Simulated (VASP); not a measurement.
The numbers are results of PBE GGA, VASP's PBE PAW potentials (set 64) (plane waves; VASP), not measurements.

A VASP calculation is set up with these files.

File KPOINTS:
```
kpoints
0
gamma
  6 6 2
```

### INCAR
```
! general
SYSTEM =GaS
PREC   =Accurate
ENCUT  =480   ! plane-wave cut-off (eV)
LREAL  =F
LASPH  =T   ! aspherical one-centre terms

! electronic loop
EDIFF  =1E-6
NELM   =100   ! most electronic steps
ALGO   =Normal
LMAXMIX=4   ! l cut-off of mixed one-centre charges

! smearing
ISMEAR =0
SIGMA  =0.05   ! width (eV)

! functional
GGA    =PE   ! PBE

! ions
IBRION =2
NSW    =60   ! most ionic steps
ISIF   =3
EDIFFG =-0.02   ! ionic stop

! output
LWAVE  =F
LCHARG =F
```

POSCAR:
```
GaS
1.0
  3.6516991709   0.0000000000   0.0000000000
 -1.8258495855   3.1624644775   0.0000000000
  0.0000000000   0.0000000000  16.3628087116
Ga S
4 4
direct
  0.3333330000   0.6666670000   0.3258036723
  0.6666670000   0.3333330000   0.6741963277
  0.6666670000   0.3333330000   0.8258036723
  0.3333330000   0.6666670000   0.1741963277
  0.3333330000   0.6666670000   0.8921885814
  0.6666670000   0.3333330000   0.1078114186
  0.6666670000   0.3333330000   0.3921885814
  0.3333330000   0.6666670000   0.6078114186
```

POTCAR, in this order: Ga S (PBE.64 set). Program: vasp_std.

The resulting files:

File OUTCAR:
```
 ion  position               nearest neighbor table
   1  0.333  0.667  0.326-   7 2.37   7 2.37   7 2.37   4 2.48
   2  0.667  0.333  0.674-   8 2.37   8 2.37   8 2.37   3 2.48
   3  0.667  0.333  0.826-   5 2.37   5 2.37   5 2.37   2 2.48
   4  0.333  0.667  0.174-   6 2.37   6 2.37   6 2.37   1 2.48
   5  0.333  0.667  0.892-   3 2.37   3 2.37   3 2.37
   6  0.667  0.333  0.108-   4 2.37   4 2.37   4 2.37
   7  0.667  0.333  0.392-   1 2.37   1 2.37   1 2.37
   8  0.333  0.667  0.608-   2 2.37   2 2.37   2 2.37
  LATTYP: Found a hexagonal cell.
 ALAT       =     3.6516991709
 C/A-ratio  =     4.4808753257
 Subroutine PRICEL returns:
 Original cell was already a primitive cell.
 Subroutine GETGRP returns: Found 24 space group operations
The static configuration has the point symmetry D_3d.
 The point group associated with its full space group is D_6h.
The dynamic configuration has the point symmetry D_3d.
 Subroutine INISYM returns: Found 24 space group operations
 Subroutine IBZKPT returns following result:
 Found     14 irreducible k-points:

 Following reciprocal coordinates:
            Coordinates               Weight
  0.000000  0.000000  0.000000      1.000000
  0.166667  0.000000  0.000000      6.000000
  0.333333  0.000000  0.000000      6.000000
  0.500000  0.000000  0.000000      3.000000
  0.166667  0.166667  0.000000      6.000000
  0.333333  0.166667  0.000000     12.000000
  0.333333  0.333333  0.000000      2.000000
  0.000000  0.000000  0.500000      1.000000
  0.166667  0.000000  0.500000      6.000000
  0.333333  0.000000  0.500000      6.000000
  0.500000  0.000000  0.500000      3.000000
  0.166667  0.166667  0.500000      6.000000
  0.333333  0.166667  0.500000     12.000000
  0.333333  0.333333  0.500000      2.000000
   k-points           NKPTS =     14   k-points in BZ     NKDIM =     14   number of bands    NBANDS=     23
   number of dos      NEDOS =    301   number of ions     NIONS =      8
   total plane-waves  NPLWV =  94080
   dimension x,y,z NGX =    28 NGY =   28 NGZ =  120
   dimension x,y,z NGXF=    56 NGYF=   56 NGZF=  240
   ions per type =               4   4
   PREC   = accura    normal or accurate (medium, high low for compatibility)
   ISTART =      0    job   : 0-new  1-cont  2-samecut
   ICHARG =      2    charge: 1-file 2-atom 10-const
   ISPIN  =      1    spin polarized calculation?
   LNONCOLLINEAR =      F non collinear calculations
   LSORBIT =      F    spin-orbit coupling
   INIWAV =      1    electr: 0-lowe 1-rand  2-diag
   ENCUT  =  480.0 eV  35.28 Ry    5.94 a.u.   6.52  6.52 29.23*2*pi/ulx,y,z
   NELM   =    100;   NELMIN=  2; NELMDL= -5     # of ELM steps
   EDIFF  = 0.1E-05   stopping-criterion for ELM
   LREAL  =      F    real-space projection
   NLSPLINE    = F    spline interpolate recip. space projectors
   LMAXMIX     =    4 max onsite mixed and CHGCAR
   VOSKOWN=      0    Vosko Wilk Nusair interpolation
   EDIFFG = -.2E-01   stopping-criterion for IOM
   NSW    =     60    number of steps for IOM
   NBLOCK =      1;   KBLOCK =     60    inner block; outer block
   IBRION =      2    ionic relax: 0-MD 1-quasi-New 2-CG
   NFREE  =      1    steps in history (QN), initial steepest desc. (CG)
   ISIF   =      3    stress and relaxation
   ISYM   =      2    0-nonsym 1-usesym 2-fastsym
   TEIN   =    0.0    initial temperature
   TEBEG  =    0.0;   TEEND  =   0.0 temperature during run
   SMASS  =  -3.00    Nose mass-parameter (am)
   PSTRESS=    0.0 pullay stress
   NELECT =      36.0000    total number of electrons
   EFERMI =   0.00;   METHOD = LEGACY
   ISMEAR =     0;   SIGMA  =   0.05  broadening in eV -4-tet -1-fermi 0-gaus
   IALGO  =     38    algorithm
   LDIAG  =      T    sub-space diagonalisation (order eigenvalues)
   IMIX   =      4    mixing-type and parameters
...
```

File OSZICAR:
```
...
DAV:   5    -0.333676863422E+02    0.17746E-05   -0.21357E-05   784   0.228E-02    0.800E-03
DAV:   6    -0.333676855368E+02    0.80542E-06   -0.15508E-06   399   0.742E-03
  10 F= -.33367686E+02 E0= -.33367686E+02  d E =-.728994E-03
       N       E                     dE             d eps       ncg     rms          rms(c)
DAV:   1    -0.333695627949E+02   -0.18765E-02   -0.48554E-01   644   0.317E+00    0.533E-01
DAV:   2    -0.333703935857E+02   -0.83079E-03   -0.31098E-02   672   0.948E-01    0.254E-01
DAV:   3    -0.333700427185E+02    0.35087E-03   -0.87279E-04   802   0.183E-01    0.180E-01
DAV:   4    -0.333697248393E+02    0.31788E-03   -0.86249E-04   679   0.140E-01    0.991E-02
DAV:   5    -0.333697133753E+02    0.11464E-04   -0.18813E-04   800   0.675E-02    0.233E-02
DAV:   6    -0.333697077767E+02    0.55985E-05   -0.16582E-05   817   0.222E-02    0.154E-02
DAV:   7    -0.333697059978E+02    0.17789E-05   -0.10760E-05   719   0.166E-02    0.557E-03
DAV:   8    -0.333697059467E+02    0.51116E-07   -0.24921E-07   371   0.310E-03
  11 F= -.33369706E+02 E0= -.33369706E+02  d E =-.274940E-02
       N       E                     dE             d eps       ncg     rms          rms(c)
DAV:   1    -0.333723284195E+02   -0.26224E-02   -0.19366E+00   644   0.635E+00    0.111E+00
DAV:   2    -0.333757523231E+02   -0.34239E-02   -0.12419E-01   679   0.190E+00    0.520E-01
DAV:   3    -0.333743663795E+02    0.13859E-02   -0.35415E-03   802   0.366E-01    0.375E-01
DAV:   4    -0.333731110426E+02    0.12553E-02   -0.33295E-03   672   0.274E-01    0.202E-01
DAV:   5    -0.333730623633E+02    0.48679E-04   -0.73681E-04   800   0.133E-01    0.440E-02
DAV:   6    -0.333730397192E+02    0.22644E-04   -0.64467E-05   817   0.433E-02    0.298E-02
DAV:   7    -0.333730375137E+02    0.22055E-05   -0.36717E-05   735   0.311E-02    0.117E-02
DAV:   8    -0.333730370819E+02    0.43183E-06   -0.10968E-06   483   0.642E-03
  12 F= -.33373037E+02 E0= -.33373037E+02  d E =-.608054E-02
       N       E                     dE             d eps       ncg     rms          rms(c)
DAV:   1    -0.333726191962E+02    0.41832E-03   -0.77062E+00   644   0.127E+01    0.243E+00
DAV:   2    -0.333877069961E+02   -0.15088E-01   -0.49791E-01   686   0.381E+00    0.110E+00
DAV:   3    -0.333822976755E+02    0.54093E-02   -0.14610E-02   795   0.741E-01    0.813E-01
DAV:   4    -0.333773368028E+02    0.49609E-02   -0.12172E-02   679   0.522E-01    0.431E-01
DAV:   5    -0.333770455137E+02    0.29129E-03   -0.29060E-03   793   0.258E-01    0.823E-02
DAV:   6    -0.333769453923E+02    0.10012E-03   -0.25147E-04   832   0.852E-02    0.556E-02
DAV:   7    -0.333769458700E+02   -0.47775E-06   -0.10919E-04   750   0.540E-02    0.209E-02
DAV:   8    -0.333769448250E+02    0.10450E-05   -0.81622E-06   775   0.158E-02    0.189E-02
DAV:   9    -0.333769433415E+02    0.14836E-05   -0.11415E-05   792   0.163E-02    0.551E-03
DAV:  10    -0.333769437845E+02   -0.44301E-06   -0.17465E-06   456   0.774E-03
  13 F= -.33376944E+02 E0= -.33376944E+02  d E =-.998724E-02
       N       E                     dE             d eps       ncg     rms          rms(c)
DAV:   1    -0.333428869388E+02    0.34056E-01   -0.30550E+01   644   0.254E+01    0.584E+00
DAV:   2    -0.334171023024E+02   -0.74215E-01   -0.20289E+00   693   0.773E+00    0.252E+00
DAV:   3    -0.333963650683E+02    0.20737E-01   -0.63359E-02   795   0.154E+00    0.191E+00
DAV:   4    -0.333772552050E+02    0.19110E-01   -0.39087E-02   686   0.933E-01    0.102E+00
DAV:   5    -0.333749470627E+02    0.23081E-02   -0.12236E-02   764   0.504E-01    0.180E-01
DAV:   6    -0.333744733485E+02    0.47371E-03   -0.94194E-04   820   0.170E-01    0.105E-01
DAV:   7    -0.333744688312E+02    0.45174E-05   -0.33533E-04   749   0.912E-02    0.463E-02
DAV:   8    -0.333744956430E+02   -0.26812E-04   -0.31094E-05   785   0.320E-02    0.243E-02
DAV:   9    -0.333744886678E+02    0.69752E-05   -0.59185E-05   756   0.363E-02    0.148E-02
DAV:  10    -0.333744905122E+02   -0.18444E-05   -0.59100E-06   775   0.142E-02    0.281E-03
DAV:  11    -0.333744911419E+02   -0.62967E-06   -0.44285E-07   413   0.403E-03
  14 F= -.33374491E+02 E0= -.33374491E+02  d E =-.753460E-02
       N       E                     dE             d eps       ncg     rms          rms(c)
DAV:   1    -0.333744264138E+02    0.64098E-04   -0.12923E+01   644   0.162E+01    0.234E+00
DAV:   2    -0.333952062785E+02   -0.20780E-01   -0.84712E-01   665   0.484E+00    0.108E+00
DAV:   3    -0.333853860864E+02    0.98202E-02   -0.22568E-02   794   0.948E-01    0.716E-01
DAV:   4    -0.333781643149E+02    0.72218E-02   -0.19016E-02   702   0.664E-01    0.430E-01
DAV:   5    -0.333776766465E+02    0.48767E-03   -0.50172E-03   807   0.344E-01    0.159E-01
DAV:   6    -0.333776153379E+02    0.61309E-04   -0.35028E-04   797   0.105E-01    0.110E-01
DAV:   7    -0.333775312792E+02    0.84059E-04   -0.50407E-04   749   0.106E-01    0.199E-02
DAV:   8    -0.333775380158E+02   -0.67367E-05   -0.37576E-05   868   0.311E-02    0.233E-02
DAV:   9    -0.333775409575E+02   -0.29417E-05   -0.18472E-06   545   0.896E-03    0.100E-02
DAV:  10    -0.333775422561E+02   -0.12986E-05   -0.25711E-06   557   0.992E-03    0.552E-03
DAV:  11    -0.333775425823E+02   -0.32624E-06   -0.82919E-07   399   0.547E-03
  15 F= -.33377543E+02 E0= -.33377543E+02  d E =-.105860E-01
       N       E                     dE             d eps       ncg     rms          rms(c)
DAV:   1    -0.333766229547E+02    0.91930E-03   -0.28340E+00   644   0.765E+00    0.137E+00
DAV:   2    -0.333833663566E+02   -0.67434E-02   -0.17345E-01   658   0.230E+00    0.571E-01
DAV:   3    -0.333808529881E+02    0.25134E-02   -0.48290E-03   801   0.435E-01    0.391E-01
DAV:   4    -0.333785802510E+02    0.22727E-02   -0.55002E-03   702   0.351E-01    0.228E-01
DAV:   5    -0.333784691673E+02    0.11108E-03   -0.12879E-03   799   0.173E-01    0.527E-02
DAV:   6    -0.333784266748E+02    0.42492E-04   -0.11447E-04   810   0.565E-02    0.416E-02
DAV:   7    -0.333784305009E+02   -0.38260E-05   -0.51767E-05   738   0.378E-02    0.121E-02
DAV:   8    -0.333784267983E+02    0.37026E-05   -0.11189E-05   745   0.170E-02    0.981E-03
DAV:   9    -0.333784270408E+02   -0.24256E-06   -0.65127E-06   704   0.124E-02
  16 F= -.33378427E+02 E0= -.33378427E+02  d E =-.884458E-03
       N       E                     dE             d eps       ncg     rms          rms(c)
DAV:   1    -0.333784294572E+02   -0.26589E-05   -0.85376E-02   644   0.132E+00    0.209E-01
DAV:   2    -0.333786131834E+02   -0.18373E-03   -0.52065E-03   658   0.397E-01    0.911E-02
DAV:   3    -0.333785369152E+02    0.76268E-04   -0.13941E-04   801   0.744E-02    0.614E-02
DAV:   4    -0.333784725511E+02    0.64364E-04   -0.15987E-04   686   0.603E-02    0.375E-02
DAV:   5    -0.333784696303E+02    0.29208E-05   -0.41528E-05   799   0.309E-02    0.107E-02
DAV:   6    -0.333784687813E+02    0.84895E-06   -0.28044E-06   511   0.990E-03
  17 F= -.33378469E+02 E0= -.33378469E+02  d E =-.926199E-03
       N       E                     dE             d eps       ncg     rms          rms(c)
DAV:   1    -0.333812529411E+02   -0.27833E-02   -0.20182E-01   644   0.204E+00    0.347E-01
DAV:   2    -0.333797370819E+02    0.15159E-02   -0.12205E-02   721   0.618E-01    0.161E-01
DAV:   3    -0.333792042471E+02    0.53283E-03   -0.88958E-04   814   0.152E-01    0.111E-01
DAV:   4    -0.333788669717E+02    0.33728E-03   -0.61313E-04   735   0.117E-01    0.490E-02
DAV:   5    -0.333788326953E+02    0.34276E-04   -0.14926E-04   812   0.588E-02    0.257E-02
DAV:   6    -0.333788293835E+02    0.33118E-05   -0.12264E-05   791   0.181E-02    0.195E-02
DAV:   7    -0.333788271387E+02    0.22448E-05   -0.93493E-06   719   0.154E-02    0.710E-03
DAV:   8    -0.333788268238E+02    0.31491E-06   -0.92194E-07   406   0.503E-03
  18 F= -.33378827E+02 E0= -.33378827E+02  d E =-.358042E-03
```

File OUTCAR:
```
------------------------ aborting loop because EDIFF is reached ----------------------------------------
  FORCE on cell =-STRESS in cart. coord.  units (eV):
  Direction    XX          YY          ZZ          XY          YZ          ZX
  --------------------------------------------------------------------------------------
  Total       -0.0601969     -0.0601969     -0.0029696      0.0000000     -0.0000000      0.0000000
  in kB       -0.4817453     -0.4817454     -0.0237655      0.0000000     -0.0000000      0.0000000
  external PRESSURE =      -0.3290854 kB  Pullay stress =       0.0000000 kB
  volume of cell :      200.20
      direct lattice vectors                 reciprocal lattice vectors
     3.643019359  0.000000000  0.000000000     0.274497581  0.158481241 -0.000000000
    -1.821509680  3.154947538  0.000000000    -0.000000000  0.316962481  0.000000000
     0.000000000 -0.000000000 17.418602776    -0.000000000 -0.000000000  0.057409886
  FREE ENERGIE OF THE ION-ELECTRON SYSTEM (eV)
  ---------------------------------------------------
  free  energy   TOTEN  =       -33.3788268238 eV

  energy  without entropy=      -33.3788268238  energy(sigma->0) =      -33.37882682

 reached required accuracy - stopping structural energy minimisation
```
(Selected blocks of OUTCAR.)

CONTCAR:
```
GaS
   1.00000000000000
     3.6430193591408675    0.0000000000001547    0.0000000000000000
    -1.8215096796201811    3.1549475382462449    0.0000000000000000
     0.0000000000000000   -0.0000000000000000   17.4186027755325448
  Ga              S
     4     4
Direct
     0.3333330000000032    0.6666669999999968    0.3210685792388125
     0.6666669999999968    0.3333330000000032    0.6789314207611875
     0.6666669999999968    0.3333330000000032    0.8210685792388125
     0.3333330000000032    0.6666669999999968    0.1789314207611875
     0.3333330000000032    0.6666669999999968    0.8836114324652741
     0.6666669999999968    0.3333330000000032    0.1163885675347260
     0.6666669999999968    0.3333330000000032    0.3836114324652739
     0.3333330000000032    0.6666669999999968    0.6163885675347259
```

Energy and stress use the plane-wave basis of the starting cell. Without a dispersion term in the relaxation, distances and binding between the weakly bound layers, chains or molecules are unreliable, and so is what depends on them.

The structure comes from a computed database's GaS entry (P6_3/mmc); how it stands against other phases isn't given here. This run relaxes it. Symmetry was kept, so distortions that lower it aren't found. The start is the result of an earlier pass.
